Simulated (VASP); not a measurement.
These are PBE GGA, VASP's PBE PAW potentials (set 64) (plane waves; VASP 6.6.1) values and carry that method's errors.

A VASP calculation is set up with these files.

**INCAR**
```
SYSTEM = Al in layer 2 of a Ge(100) film
PREC = Normal
ENCUT = 450
EDIFF = 1E-6
NELM = 100
ALGO = Normal
LREAL = Auto
LASPH = .TRUE.
ISMEAR = 0
SIGMA = 0.05
GGA = PE
LMAXMIX = 4
LWAVE = .FALSE.
LCHARG = .FALSE.
NELMIN = 4
LDIPOL = .TRUE.
IDIPOL = 3
DIPOL = 0.5 0.5 0.5
SYMPREC = 1E-4
ISPIN = 2
NUPDOWN = 1
MAGMOM = 60*0.0167
LORBIT = 11
LVHAR = .TRUE.
```

File POSCAR:
```
Al in layer 2 of a Ge(100) film
1.0
  8.1458700000   0.0000000000   0.0000000000
  0.0000000000   8.1458700000   0.0000000000
  0.0000000000   0.0000000000  31.3220000000
Ge Al H
43 1 16
direct
  0.0001798445   0.0000272014   0.2705227354
  0.2500203365   0.0000414839   0.3153675834
  0.2499875204   0.2497393032   0.3612385834
  0.0002246814   0.2499723454   0.4073289629
  0.0001685465   0.9999638644   0.4537935912
  0.2500424259   0.9999446537   0.5003481094
  0.2499649042   0.2505668010   0.5466637684
  0.9972264595   0.2491355389   0.5922411989
  0.0005932796   0.0000745113   0.6380619924
  0.2503443586   0.2451579787   0.7310818856
  0.0001117999   0.5000257689   0.2705604172
  0.2500138016   0.5000234170   0.3155210247
  0.2499870715   0.7503213084   0.3612358578
  0.0002366790   0.7500636099   0.4073389984
  0.0010169348   0.4999261907   0.4534007133
  0.2499671002   0.5000116696   0.5000257797
  0.2499298616   0.7494347363   0.5466912487
  0.9971727238   0.7510492350   0.5922772060
  0.0016209076   0.5000865793   0.6387275884
  0.2500103556   0.5006446518   0.6863576557
  0.2499944542   0.7546939961   0.7310605529
  0.4998372375   0.0000273172   0.2705232001
  0.7499962895   0.0000310365   0.3153115111
  0.7500236041   0.2499391180   0.3613432368
  0.4998020141   0.2499155909   0.4073142390
  0.4998575435   0.9999674668   0.4537885899
  0.7499812088   0.9999824598   0.4999543217
  0.7502693682   0.2520459581   0.5451334371
  0.5029066389   0.2493965583   0.5921650964
  0.4997595376   0.0000485256   0.6381246064
  0.7504286320   0.0000020943   0.6828843024
  0.7500254826   0.2477489606   0.7291613625
  0.4998889445   0.5000062890   0.2705518703
  0.7500014984   0.5000262998   0.3154081739
  0.7500235743   0.7501117162   0.3613464966
  0.4997897975   0.7501195292   0.4073250278
  0.4990358139   0.5000243566   0.4534101702
  0.7501224470   0.5000444869   0.4985423128
  0.7502798223   0.7479886256   0.5451842271
  0.5028907930   0.7507846429   0.5921530457
  0.4986055599   0.5001814476   0.6387634793
  0.7501761023   0.5000606837   0.6843642184
  0.7500121778   0.7522719581   0.7291520436
  0.2507050387   0.9999602008   0.6839369887
  0.9999540881   0.1512543094   0.2403221747
  0.9999540043   0.8487801525   0.2403228281
  0.3994495811   0.2615102516   0.7615875273
  0.1007596698   0.2609132276   0.7614162864
  0.9999996363   0.6511806681   0.2403599379
  0.9999989880   0.3488551002   0.2403604614
  0.3999369565   0.7388506830   0.7616080570
  0.1002367225   0.7394390878   0.7614476880
  0.5000585649   0.1512493047   0.2403237208
  0.5000580508   0.8487851703   0.2403244179
  0.9014441645   0.2497788912   0.7591974915
  0.5985652633   0.2497100417   0.7591902387
  0.5000113551   0.6511791568   0.2403609977
  0.5000113168   0.3488566105   0.2403614773
  0.9014923693   0.7502257771   0.7592098577
  0.5985190953   0.7502964003   0.7591964259
```

**KPOINTS**
```
Automatic mesh
0
Gamma
3 3 1
0 0 0
```

POTCAR, in this order: Ge Al H (PBE.64 set). Program: vasp_std. Read from the step before: WAVECAR.

The run wrote:

File OUTCAR:
```
 ion  position               nearest neighbor table
   1  0.000  0.000  0.271-  45 1.55  46 1.55   2 2.47  23 2.47
   2  0.250  0.000  0.315-  22 2.47   1 2.47   3 2.49  13 2.49
   3  0.250  0.250  0.361-   2 2.49  12 2.49   4 2.49  25 2.49
   4  0.000  0.250  0.407-   3 2.49  15 2.50  24 2.50   5 2.50
   5  0.000  1.000  0.454-  27 2.50  14 2.50   4 2.50   6 2.50
   6  0.250  1.000  0.500-  26 2.50   5 2.50  17 2.50   7 2.50
   7  0.250  0.251  0.547-  16 2.50   6 2.50  29 2.51   8 2.51
   8  0.997  0.249  0.592-   9 2.49  28 2.49   7 2.51  19 2.51
   9  0.001  0.000  0.638-  31 2.47  18 2.48   8 2.49  44 2.49
  10  0.250  0.245  0.731-  48 1.55  47 1.55  44 2.48  20 2.51
  11  0.000  0.500  0.271-  49 1.55  50 1.55  34 2.47  12 2.48
  12  0.250  0.500  0.316-  33 2.48  11 2.48   3 2.49  13 2.49
  13  0.250  0.750  0.361-   2 2.49  12 2.49  14 2.49  36 2.49
  14  0.000  0.750  0.407-  13 2.49  35 2.50  15 2.50   5 2.50
  15  0.001  0.500  0.453-  38 2.49   4 2.50  14 2.50  16 2.50
  16  0.250  0.500  0.500-  15 2.50  37 2.50   7 2.50  17 2.50
  17  0.250  0.749  0.547-  16 2.50   6 2.50  40 2.50  18 2.51
  18  0.997  0.751  0.592-   9 2.48  39 2.49  17 2.51  19 2.51
  19  0.002  0.500  0.639-  42 2.50  18 2.51   8 2.51  20 2.51
  20  0.250  0.501  0.686-  21 2.50  10 2.51  19 2.51  41 2.51
  21  0.250  0.755  0.731-  52 1.55  51 1.56  44 2.48  20 2.50
  22  0.500  0.000  0.271-  53 1.55  54 1.55   2 2.47  23 2.47
  23  0.750  0.000  0.315-  22 2.47   1 2.47  24 2.49  35 2.49
  24  0.750  0.250  0.361-  34 2.49  23 2.49  25 2.50   4 2.50
  25  0.500  0.250  0.407-   3 2.49  24 2.50  37 2.50  26 2.50
  26  0.500  1.000  0.454-  27 2.50  36 2.50  25 2.50   6 2.50
  27  0.750  1.000  0.500-  28 2.49  39 2.49  26 2.50   5 2.50
  28  0.750  0.252  0.545-  38 2.49  27 2.49   8 2.49  29 2.50
  29  0.503  0.249  0.592-  30 2.49  28 2.50   7 2.51  41 2.51
  30  0.500  0.000  0.638-  31 2.48  44 2.48  40 2.49  29 2.49
  31  0.750  0.000  0.683-   9 2.47  30 2.48  43 2.48  32 2.48
  32  0.750  0.248  0.729-  55 1.55  56 1.55  31 2.48  42 2.49
  33  0.500  0.500  0.271-  58 1.55  57 1.55  34 2.47  12 2.48
  34  0.750  0.500  0.315-  11 2.47  33 2.47  24 2.49  35 2.49
  35  0.750  0.750  0.361-  34 2.49  23 2.49  36 2.50  14 2.50
  36  0.500  0.750  0.407-  13 2.49  35 2.50  37 2.50  26 2.50
  37  0.499  0.500  0.453-  38 2.49  36 2.50  25 2.50  16 2.50
  38  0.750  0.500  0.499-  15 2.49  37 2.49  28 2.49  39 2.49
  39  0.750  0.748  0.545-  38 2.49  27 2.49  18 2.49  40 2.50
...
```

File OSZICAR:
```
       N       E                     dE             d eps       ncg     rms          rms(c)
DAV:   1    -0.245170811258E+03   -0.24517E+03   -0.59983E-04  3592   0.952E-02    0.202E-02
DAV:   2    -0.245170898552E+03   -0.87294E-04   -0.26383E-03  3728   0.206E-01    0.305E-02
DAV:   3    -0.245170668081E+03    0.23047E-03   -0.83816E-04  3472   0.118E-01    0.304E-03
DAV:   4    -0.245170668458E+03   -0.37787E-06   -0.21136E-05  3120   0.877E-03    0.280E-03
DAV:   5    -0.245170667937E+03    0.52187E-06   -0.26692E-06  2496   0.372E-03
   1 F= -.24517067E+03 E0= -.24516866E+03  d E =-.400660E-02  mag=     1.0000
```

OUTCAR:
```
------------------------ aborting loop because EDIFF is reached ----------------------------------------
  FORCE on cell =-STRESS in cart. coord.  units (eV):
  Direction    XX          YY          ZZ          XY          YZ          ZX
  --------------------------------------------------------------------------------------
  Total       10.3793574      8.4827888      0.7969281      0.0017599      0.0738649     -0.1435413
  in kB        8.0012274      6.5392027      0.6143351      0.0013567      0.0569409     -0.1106530
  external PRESSURE =       5.0515884 kB  Pullay stress =       0.0000000 kB
  volume of cell :     2078.38
      direct lattice vectors                 reciprocal lattice vectors
     8.145870000  0.000000000  0.000000000     0.122761596  0.000000000  0.000000000
     0.000000000  8.145870000  0.000000000     0.000000000  0.122761596  0.000000000
     0.000000000  0.000000000 31.322000000     0.000000000  0.000000000  0.031926441
 POSITION                                       TOTAL-FORCE (eV/Angst)
 -----------------------------------------------------------------------------------
      0.00146      0.00022      8.47331        -0.003789     -0.000938     -0.054682
      2.03663      0.00034      9.87794        -0.001799     -0.000004     -0.023224
      2.03637      2.03434     11.31471         0.002289     -0.013299      0.002508
      0.00183      2.03624     12.75836        -0.007808     -0.036233     -0.006258
      0.00137      8.14558     14.21372        -0.001299      0.024640     -0.029818
      2.03681      8.14542     15.67190        -0.002452      0.012625      0.025082
      2.03618      2.04108     17.12260         0.001078     -0.027051     -0.017789
      8.12328      2.02943     18.55018         0.032311      0.037138     -0.014053
      0.00483      0.00061     19.98538         0.113174      0.001317     -0.002619
      2.03927      1.99703     22.89895        -0.002254      0.155915     -0.023729
      0.00091      4.07314      8.47449         0.001765     -0.000882     -0.045197
      2.03658      4.07313      9.88275        -0.000523      0.000259     -0.021123
      2.03636      6.11202     11.31463        -0.001015      0.010941     -0.000650
      0.00193      6.10992     12.75867        -0.007969      0.017956     -0.007919
      0.00828      4.07233     14.20142         0.002051      0.007256     -0.032841
      2.03620      4.07303     15.66181        -0.000632     -0.000066      0.045575
      2.03590      6.10480     17.12346         0.003466      0.025565     -0.021230
      8.12284      6.11795     18.55131         0.030297     -0.051639     -0.023154
      0.01320      4.07364     20.00623         0.023280     -0.004857      0.035270
      2.03655      4.07819     21.49809         0.005368     -0.045317     -0.038139
      2.03642      6.14764     22.89828         0.052975     -0.105177      0.078252
      4.07161      0.00022      8.47333         0.002366     -0.000842     -0.054682
      6.10937      0.00025      9.87619         0.000520     -0.010963      0.008257
      6.10959      2.03597     11.31799         0.000321     -0.004692     -0.003180
      4.07132      2.03578     12.75790         0.013065     -0.019460      0.000309
      4.07177      8.14560     14.21357        -0.003456      0.012973     -0.024892
      6.10925      8.14573     15.65957         0.003764     -0.004577     -0.090255
      6.11160      2.05313     17.07467        -0.011382      0.048408      0.048691
      4.09661      2.03155     18.54780        -0.023641      0.022954     -0.004666
      4.07098      0.00040     19.98734        -0.053708      0.002250     -0.048664
      6.11289      0.00002     21.38930        -0.000250      0.001506      0.081368
      6.10961      2.01813     22.83879         0.004117      0.044416     -0.044300
      4.07203      4.07299      8.47423        -0.000938      0.001512     -0.031585
      6.10941      4.07315      9.87921        -0.002019      0.000371     -0.009468
      6.10959      6.11031     11.31809         0.000345      0.005087     -0.001521
      4.07122      6.11038     12.75823         0.001624      0.013324     -0.010465
      4.06508      4.07313     14.20171        -0.000363     -0.000605     -0.036132
      6.11040      4.07330     15.61534         0.001447      0.002501      0.059960
      6.11168      6.09302     17.07626        -0.006952     -0.046996      0.043450
      4.09648      6.11579     18.54742        -0.019180     -0.019120      0.001891
      4.06158      4.07441     20.00735        -0.031280      0.002035      0.013288
      6.11084      4.07343     21.43566        -0.001798     -0.008076     -0.019427
      6.10950      6.12791     22.83850         0.007824     -0.043365     -0.033948
      2.04221      8.14555     21.42227        -0.037691      0.005539      0.065660
      8.14550      1.23210      7.52737        -0.000967     -0.034507      0.014088
      8.14550      6.91405      7.52739        -0.000917      0.033633      0.015247
      3.25386      2.13023     23.85444         0.012354      0.053448      0.075959
      0.82078      2.12537     23.84908        -0.024458      0.053100      0.082822
      8.14587      5.30443      7.52855        -0.000225     -0.027374      0.012010
      8.14586      2.84173      7.52857        -0.000241      0.026265      0.012867
      3.25783      6.01858     23.85509        -0.058612     -0.050896      0.025793
      0.81652      6.02337     23.85006         0.002454     -0.056915      0.066966
      4.07341      1.23206      7.52742        -0.001025     -0.034078      0.013683
      4.07341      6.91409      7.52744        -0.001101      0.032961      0.014888
      7.34305      2.03467     23.77958        -0.009042     -0.028509     -0.018293
      4.87583      2.03411     23.77936         0.010652     -0.030073     -0.021880
      4.07303      5.30442      7.52859        -0.001892     -0.026871      0.011104
      4.07303      2.84174      7.52860        -0.001906      0.022874      0.009836
      7.34344      6.11124     23.77997        -0.018856      0.026644     -0.024016
      4.87546      6.11182     23.77955         0.012532      0.027966     -0.025024
 -----------------------------------------------------------------------------------
    total drift:                                0.062028      0.067352     -0.590693
  FREE ENERGIE OF THE ION-ELECTRON SYSTEM (eV)
  ---------------------------------------------------
  free  energy   TOTEN  =      -245.1706679365 eV

  energy  without entropy=     -245.1666613343  energy(sigma->0) =     -245.16866464

 total charge

# of ion       s       p       d       tot
------------------------------------------
    1        1.103   1.366   0.081   2.549
    2        1.121   1.241   0.054   2.416
    3        1.129   1.215   0.055   2.399
    4        1.132   1.208   0.054   2.394
    5        1.134   1.200   0.053   2.388
    6        1.135   1.199   0.053   2.387
    7        1.135   1.197   0.053   2.385
    8        1.134   1.200   0.054   2.388
    9        1.134   1.247   0.049   2.430
   10        1.114   1.370   0.073   2.557
   11        1.103   1.366   0.081   2.549
   12        1.121   1.239   0.054   2.414
   13        1.129   1.215   0.055   2.398
   14        1.132   1.208   0.054   2.394
   15        1.134   1.209   0.054   2.397
   16        1.134   1.201   0.054   2.389
   17        1.135   1.197   0.053   2.385
   18        1.134   1.200   0.054   2.388
   19        1.131   1.197   0.052   2.380
   20        1.131   1.199   0.050   2.379
   21        1.113   1.369   0.073   2.556
   22        1.103   1.366   0.081   2.549
   23        1.122   1.238   0.053   2.413
   24        1.129   1.213   0.055   2.396
...
```
(Selected blocks of OUTCAR.)

This is a single-point run at fixed atoms: its electronic loop converged, but forces of up to 0.16 eV/Å remain, so the geometry is not fully relaxed.

The cell is a thin slab with vacuum, built from Ge (diamond).
